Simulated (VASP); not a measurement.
# KSO3 (Pm-3m) in VASP: a series of runs, part 2 of 2

VASP 6.6.1. Earlier steps stand in the parts before.

## (3) Single point, r2SCAN

This run uses another cell than the first one, of 10.18 Å³/atom, 0.985 times its volume.

The input, POSCAR:

```
KSO3
1.0
    3.7058190024      0.0000000000      0.0000000000
    0.0000000000      3.7058190024      0.0000000000
    0.0000000000      0.0000000000      3.7058190024
K S O
1 1 3
Direct
    0.0000000000      0.0000000000      0.0000000000
    0.5000000000      0.5000000000      0.5000000000
    0.5000000000      0.5000000000      0.0000000000
    0.0000000000      0.5000000000      0.5000000000
    0.5000000000      0.0000000000      0.5000000000
```

The input, INCAR.step1:

```
SYSTEM = KSO3
PREC = Accurate
ENCUT = 520
ISMEAR = -1
SIGMA = 0.1
LREAL = .FALSE.
LASPH = .TRUE.
NELM = 60
NBANDS = 24
GGA = PE
ALGO = Normal
EDIFF = 1E-4
LWAVE = .TRUE.
LCHARG = .FALSE.
```

The input, INCAR.step2:

```
SYSTEM = KSO3
PREC = Accurate
ENCUT = 520
EDIFF = 1E-6
ISMEAR = -1
SIGMA = 0.1
LREAL = .FALSE.
LASPH = .TRUE.
NELM = 60
ALGO = Normal
ISIF = 2
LWAVE = .FALSE.
LCHARG = .TRUE.
METAGGA = R2SCAN
LMIXTAU = .TRUE.
LELF = .TRUE.
LVHAR = .TRUE.
NBANDS = 24
ISTART = 1
```

The input, KPOINTS:

```
regular mesh
0
G
  12 12 12
  0 0 0
```

Potentials or basis: VASP PAW PBE potentials, release 64 (K_sv, S, O).

On the command line:

```sh
$ cat potpaw_PBE.64/K_sv/POTCAR potpaw_PBE.64/S/POTCAR potpaw_PBE.64/O/POTCAR > POTCAR
$ cp INCAR.step1 INCAR
$ mpirun -np 1 vasp_std > vasp.out
$ cp INCAR.step2 INCAR
$ mpirun -np 1 vasp_std > vasp.out
```

OUTCAR:

```text
SYSTEM = KSO3
   PREC = Accurate
   ENCUT = 520
   EDIFF = 1E-6
   ISMEAR = -1
   LREAL = .FALSE.
   LASPH = .TRUE.
   NELM = 60
   ISIF = 2
   METAGGA = R2SCAN
   ISTART = 1

 ion  position               nearest neighbor table
   1  0.000  0.000  0.000-   3 2.62   4 2.62   5 2.62   4 2.62   5 2.62   3 2.62   4 2.62   4 2.62
                             3 2.62   5 2.62   5 2.62   3 2.62   2 3.21   2 3.21   2 3.21   2 3.21
   2  0.500  0.500  0.500-   3 1.85   4 1.85   5 1.85   3 1.85   5 1.85   4 1.85   1 3.21   1 3.21
                             1 3.21   1 3.21   1 3.21   1 3.21   1 3.21   1 3.21
   3  0.500  0.500  0.000-   2 1.85   2 1.85   1 2.62   1 2.62   1 2.62   1 2.62
   4  0.000  0.500  0.500-   2 1.85   2 1.85   1 2.62   1 2.62   1 2.62   1 2.62
   5  0.500  0.000  0.500-   2 1.85   2 1.85   1 2.62   1 2.62   1 2.62   1 2.62

  LATTYP: Found a simple cubic cell.
 ALAT       =     3.7058190024

  Lattice vectors:

 A1 = (   3.7058190024,   0.0000000000,   0.0000000000)
 A2 = (   0.0000000000,   3.7058190024,   0.0000000000)
 A3 = (   0.0000000000,   0.0000000000,   3.7058190024)

Analysis of symmetry for initial positions (statically):
=====================================================================
 Subroutine PRICEL returns:
 Original cell was already a primitive cell.

 Routine SETGRP: Setting up the symmetry group for a
 simple cubic supercell.

 Subroutine GETGRP returns: Found 48 space group operations
 (whereof 48 operations were pure point group operations)
 out of a pool of 48 trial point group operations.

The static configuration has the point symmetry O_h .

Analysis of symmetry for dynamics (positions and initial velocities):
=====================================================================
 Subroutine PRICEL returns:
 Original cell was already a primitive cell.

 Routine SETGRP: Setting up the symmetry group for a
 simple cubic supercell.

 Subroutine GETGRP returns: Found 48 space group operations
 (whereof 48 operations were pure point group operations)
 out of a pool of 48 trial point group operations.

The dynamic configuration has the point symmetry O_h .

 Subroutine INISYM returns: Found 48 space group operations
 (whereof 48 operations are pure point group operations),
 and found     1 'primitive' translations

----------------------------------------------------------------------------------------

                                     Primitive cell

  volume of cell :      50.8924

  direct lattice vectors                    reciprocal lattice vectors
     3.705819002  0.000000000  0.000000000     0.269845883  0.000000000  0.000000000
     0.000000000  3.705819002  0.000000000     0.000000000  0.269845883  0.000000000
     0.000000000  0.000000000  3.705819002     0.000000000  0.000000000  0.269845883

  length of vectors
     3.705819002  3.705819002  3.705819002     0.269845883  0.269845883  0.269845883

  position of ions in fractional coordinates (direct lattice)
     0.000000000  0.000000000  0.000000000
     0.500000000  0.500000000  0.500000000
     0.500000000  0.500000000  0.000000000
     0.000000000  0.500000000  0.500000000
     0.500000000  0.000000000  0.500000000

  ion indices of the primitive-cell ions
   primitive index   ion index
[... 23 lines left out ...]

  Shift w.r.t. Gamma in fractional coordinates (k-lattice)
     0.000000000  0.000000000  0.000000000

 Subroutine IBZKPT returns following result:
 ===========================================

 Found     84 irreducible k-points:

 Following reciprocal coordinates:
            Coordinates               Weight
  0.000000  0.000000  0.000000      1.000000
  0.083333  0.000000  0.000000      6.000000
  0.166667  0.000000  0.000000      6.000000
  0.250000  0.000000  0.000000      6.000000
  0.333333  0.000000  0.000000      6.000000
  0.416667  0.000000  0.000000      6.000000
[... 16 lines left out ...]
  0.333333  0.333333  0.000000     12.000000
  0.416667  0.333333  0.000000     24.000000
 [... further k-points ...]
   k-points           NKPTS =     84   k-points in BZ     NKDIM =     84   number of bands    NBANDS=     24
   number of dos      NEDOS =    301   number of ions     NIONS =      5
   total plane-waves  NPLWV =  21952
   dimension x,y,z NGX =    28 NGY =   28 NGZ =   28
   dimension x,y,z NGXF=    56 NGYF=   56 NGZF=   56
   ions per type =               1   1   3
   NGX,Y,Z   is equivalent  to a cutoff of  12.56, 12.56, 12.56 a.u.
   NGXF,Y,Z  is equivalent  to a cutoff of  25.12, 25.12, 25.12 a.u.
 SYSTEM =  KSO3
   PREC   = accura    normal or accurate (medium, high low for compatibility)
   ISTART =      1    job   : 0-new  1-cont  2-samecut
   ICHARG =      0    charge: 1-file 2-atom 10-const
   ISPIN  =      1    spin polarized calculation?
   LNONCOLLINEAR =      F non collinear calculations
   LSORBIT =      F    spin-orbit coupling
   LASPH  =      T    aspherical Exc in radial PAW
   ENCUT  =  520.0 eV  38.22 Ry    6.18 a.u.   6.89  6.89  6.89*2*pi/ulx,y,z
   NELM   =     60;   NELMIN=  2; NELMDL=  0     # of ELM steps
   EDIFF  = 0.1E-05   stopping-criterion for ELM
   LREAL  =      F    real-space projection
   EDIFFG = 0.1E-04   stopping-criterion for IOM
   NSW    =      0    number of steps for IOM
   IBRION =     -1    ionic relax: 0-MD 1-quasi-New 2-CG
   NFREE  =      0    steps in history (QN), initial steepest desc. (CG)
   ISIF   =      2    stress and relaxation
   ISYM   =      2    0-nonsym 1-usesym 2-fastsym
   POTIM  = 0.5000    time-step for ionic-motion
   TEBEG  =    0.0;   TEEND  =   0.0 temperature during run
   PSTRESS=    0.0 pullay stress
   NELECT =      33.0000    total number of electrons
   NUPDOWN=      -1.0000    fix difference up-down
   EMIN   =  10.00;   EMAX   =-10.00  energy-range for DOS
   EFERMI =   0.00;   METHOD = LEGACY
   ISMEAR =    -1;   SIGMA  =   0.10  broadening in eV -4-tet -1-fermi 0-gaus
   EFERMI_NEDOS =   21; number of points for ismear=-14 and -15
   IALGO  =     38    algorithm
   IMIX   =      4    mixing-type and parameters
     AMIX     =   0.40;   BMIX     =  1.00
     AMIX_MAG =   1.60;   BMIX_MAG =  1.00
  volume/ion in A,a.u.               =      10.18        68.69
  Fermi-wavevector in a.u.,A,eV,Ry     =   1.416974  2.677693 27.317993  2.007816
  Thomas-Fermi vector in A             =   2.538253
   LORBIT       =      0    0 simple, 1 ext, 2 COOP (PROOUT), +10 PAW based schemes
   METAGGA = R2SCAN    functional components
   LHFCALC =     F    Hartree Fock is set to
   AEXX    =    0.0000 exact exchange contribution
   IVDW    =     0    specifies the selected vdW correction
   LEPSILON=     F    determine dielectric tensor
   LRPA    =     F    only Hartree local field effects (RPA)
 non-spin polarized calculation
  energy-cutoff  :      520.00
  volume of cell :       50.89
 maximum number of plane-waves:      1406
 NGX is ok and might be reduce to    28
   NGX = 13   NGY = 13   NGZ = 13

 number of electron      32.9999986 magnetization

 Free energy of the ion-electron system (eV)
  ---------------------------------------------------
  ext. energy  EPLUGINS =         0.00000000
  ---------------------------------------------------
  free energy    TOTEN  =       -34.76862134 eV

  energy without entropy =      -34.73017985  energy(sigma->0) =      -34.74940059

 E-fermi :   3.7076     XC(G=0): -12.2580

 val. band max:        3.6213804738   @ k =   0.4167   0.1667   0.1667
 cond. band min:       3.7662071025   @ k =   0.4167   0.2500   0.2500
 fundamental gap:      0.1448266286
 Fermi energy:         3.7075591428

 k-point     1 :       0.0000    0.0000    0.0000
  band No.  band energies     occupation
      1     -24.2331      2.00000
      2     -18.7617      2.00000
      3     -14.3234      2.00000
      4     -14.3234      2.00000
      5      -7.4028      2.00000
      6      -7.4028      2.00000
[... 637 lines left out ...]
     23      16.1101      0.00000
     24      16.6147      0.00000

 [... further k-points ...]
[... 5 lines left out ...]
  --------------------------------------------------------------------------------------
  -------------------------------------------------------------------------------------
  Total        0.6388001      0.6388001      0.6388001     -0.0000000     -0.0000000      0.0000000
  in kB       20.1105034     20.1105034     20.1105034     -0.0000000     -0.0000000      0.0000000
  external PRESSURE =      20.1105034 kB  Pullay stress =       0.0000000 kB

 VOLUME and BASIS-vectors are now :
 -----------------------------------------------------------------------------
  energy-cutoff  :      520.00
  volume of cell :       50.89
      direct lattice vectors                 reciprocal lattice vectors
     3.705819002  0.000000000  0.000000000     0.269845883  0.000000000  0.000000000
     0.000000000  3.705819002  0.000000000     0.000000000  0.269845883  0.000000000
     0.000000000  0.000000000  3.705819002     0.000000000  0.000000000  0.269845883

 POSITION                                       TOTAL-FORCE (eV/Angst)
 -----------------------------------------------------------------------------------
      0.00000      0.00000      0.00000         0.000000      0.000000      0.000000
      1.85291      1.85291      1.85291         0.000000      0.000000      0.000000
      1.85291      1.85291      0.00000         0.000000      0.000000      0.000000
      0.00000      1.85291      1.85291         0.000000      0.000000      0.000000
      1.85291      0.00000      1.85291         0.000000      0.000000      0.000000
 -----------------------------------------------------------------------------------
    total drift:                                0.000000      0.000000      0.000000

  FREE ENERGIE OF THE ION-ELECTRON SYSTEM (eV)
  ---------------------------------------------------
  free  energy   TOTEN  =       -34.7686213369 eV

  energy  without entropy=      -34.7301798452  energy(sigma->0) =      -34.74940059
```

Wall time 6.9 min (1 thread of Oxide Virtual Turin-like, shared host); peak memory 0.2 GiB.

Results:

```yaml
Free_energy: -34.7686 eV
Pressure: 2.0 GPa
```

Caveat: the PAW data sets were made with another functional, which shifts forces and pressure a little; an odd number of electrons without spin polarisation forces a metal; a magnetic or distorted state may lie lower.

## (4) Single point, r2SCAN

POSCAR, as its differences from that of step 3:

```diff
@@ -2,5 +2,5 @@
 1.0
-    3.7058190024      0.0000000000      0.0000000000
-    0.0000000000      3.7058190024      0.0000000000
-    0.0000000000      0.0000000000      3.7058190024
+    3.7245355775      0.0000000000      0.0000000000
+    0.0000000000      3.7245355775      0.0000000000
+    0.0000000000      0.0000000000      3.7245355775
 K S O
```

The input, INCAR.step1:

```
SYSTEM = KSO3
ALGO = Normal
EDIFF = 1E-4
ENCUT = 520
GGA = PE
ISMEAR = -1
LASPH = .TRUE.
LCHARG = .FALSE.
LREAL = .FALSE.
LWAVE = .TRUE.
NBANDS = 24
NELM = 100
PREC = Accurate
SIGMA = 0.1
```

The input, INCAR.step2:

```
SYSTEM = KSO3
ALGO = Normal
EDIFF = 1E-6
ENCUT = 520
ISIF = 2
ISMEAR = -1
ISTART = 1
LASPH = .TRUE.
LCHARG = .FALSE.
LMIXTAU = .TRUE.
LREAL = .FALSE.
LWAVE = .FALSE.
METAGGA = R2SCAN
NBANDS = 24
NELM = 100
PREC = Accurate
SIGMA = 0.1
```

The input, KPOINTS:

```
k-points
0
G
  12 12 12
  0 0 0
```

On the command line:

```sh
$ cat potpaw_PBE.64/K_sv/POTCAR potpaw_PBE.64/S/POTCAR potpaw_PBE.64/O/POTCAR > POTCAR
$ cp INCAR.step1 INCAR
$ mpirun -np 1 vasp_std > vasp.out
$ cp INCAR.step2 INCAR
$ mpirun -np 1 vasp_std > vasp.out
```

Wall time 7.5 min (1 thread of Oxide Virtual Turin-like, shared host); peak memory 0.2 GiB.

It converged, with:

* Free energy: -34.7751 eV
* Pressure: 0.1 GPa

Levels at points of the mesh, in eV from the Fermi level:
| k point | band 12 | band 13 | band 14 | band 15 | band 16 | band 17 | band 18 | band 19 | band 20 | band 21 |
| --- | --- | --- | --- | --- | --- | --- | --- | --- | --- | --- |
| (0.00, 0.00, 0.00) | -1.35 | -1.35 | -1.35 | -0.93 | -0.93 | -0.93 | 9.29 | 9.29 | 9.77 | 9.77 |
| (0.50, 0.00, 0.00) | -2.01 | -2.01 | -1.93 | -1.44 | -1.44 | 0.07 | 3.42 | 9.32 | 9.32 | 11.06 |
| (0.50, 0.50, 0.00) | -2.48 | -2.48 | -2.31 | -2.31 | -0.12 | 2.56 | 2.61 | 2.61 | 8.79 | 12.10 |
| (0.50, 0.50, 0.50) | -3.29 | -3.29 | -0.07 | -0.07 | -0.07 | 1.30 | 1.30 | 1.30 | 5.11 | 11.81 |

Caveat: the PAW data sets were made with another functional, which shifts forces and pressure a little; an odd number of electrons without spin polarisation forces a metal; a magnetic or distorted state may lie lower.

## (5) Single point, r2SCAN

This run uses another cell than the first one, of 10.49 Å³/atom, 1.015 times its volume.

POSCAR, as its differences from that of step 4:

```diff
@@ -2,5 +2,5 @@
 1.0
-    3.7245355775      0.0000000000      0.0000000000
-    0.0000000000      3.7245355775      0.0000000000
-    0.0000000000      0.0000000000      3.7245355775
+    3.7430659102      0.0000000000      0.0000000000
+    0.0000000000      3.7430659102      0.0000000000
+    0.0000000000      0.0000000000      3.7430659102
 K S O
```

The input, INCAR.step1:

```
SYSTEM = KSO3
PREC = Accurate
ENCUT = 520
ISMEAR = -1
SIGMA = 0.1
LREAL = .False.
LASPH = .True.
NELM = 100
NBANDS = 24
GGA = PE
ALGO = Normal
EDIFF = 1E-4
LWAVE = .True.
LCHARG = .False.
```

The input, INCAR.step2:

```
SYSTEM = KSO3
PREC = Accurate
ENCUT = 520
EDIFF = 1E-7
ISMEAR = -1
SIGMA = 0.1
LREAL = .False.
LASPH = .True.
NELM = 100
ALGO = Normal
ISIF = 2
LWAVE = .False.
LCHARG = .True.
METAGGA = R2SCAN
LMIXTAU = .True.
LELF = .True.
LVHAR = .True.
NBANDS = 24
ISTART = 1
```

The input, KPOINTS:

```
regular mesh
0
Gamma
  12 12 12
  0 0 0
```

On the command line:

```sh
$ cat potpaw_PBE.64/K_sv/POTCAR potpaw_PBE.64/S/POTCAR potpaw_PBE.64/O/POTCAR > POTCAR
$ cp INCAR.step1 INCAR
$ mpirun -np 1 vasp_std > vasp.out
$ cp INCAR.step2 INCAR
$ mpirun -np 1 vasp_std > vasp.out
```

Run time: 5.4 min. Hardware: 1 thread of Oxide Virtual Turin-like, shared host; peak memory 0.2 GiB.

It converged, with:

| Property | Result |
| --- | --- |
| Free energy | -34.7730 eV |
| Pressure | -1.6 GPa |

Levels at points of the mesh, in eV from the Fermi level:
```csv
k point,band 13,band 14,band 15,band 16,band 17,band 18,band 19,band 20
"(0.00, 0.00, 0.00)",-1.29,-1.29,-0.89,-0.89,-0.89,9.33,9.33,9.71
"(0.50, 0.00, 0.00)",-1.93,-1.85,-1.38,-1.38,0.04,3.35,9.18,9.18
"(0.50, 0.50, 0.00)",-2.39,-2.27,-2.27,-0.09,2.48,2.55,2.55,8.67
"(0.50, 0.50, 0.50)",-3.22,-0.04,-0.04,-0.04,1.25,1.25,1.25,4.97
```

Caveat: the PAW data sets were made with another functional, which shifts forces and pressure a little; an odd number of electrons without spin polarisation forces a metal; a magnetic or distorted state may lie lower.

## (6) Summary

| cell | k mesh | gap on the mesh (eV) | pressure (GPa) |
| --- | --- | --- | --- |
| a = 3.725 Å, 5 atoms | 11 × 11 × 11 | none | 0.0 |
| a = 3.706 Å, 5 atoms | 12 × 12 × 12 | none | 2.0 |
| a = 3.725 Å, 5 atoms | 12 × 12 × 12 | none | 0.1 |
| a = 3.743 Å, 5 atoms | 12 × 12 × 12 | none | -1.6 |

Alike in all rows: task single point; level r2SCAN; potentials or basis VASP PAW PBE potentials, release 64 (K_sv, S, O); no spin polarisation; cutoff (eV) 520; smearing fermi-dirac 0.1 eV.

Caveats: the PAW data sets were made with another functional, which shifts forces and pressure a little; an odd number of electrons without spin polarisation forces a metal; a magnetic or distorted state may lie lower.

Absolute energies hang on the potentials; compare differences alone.
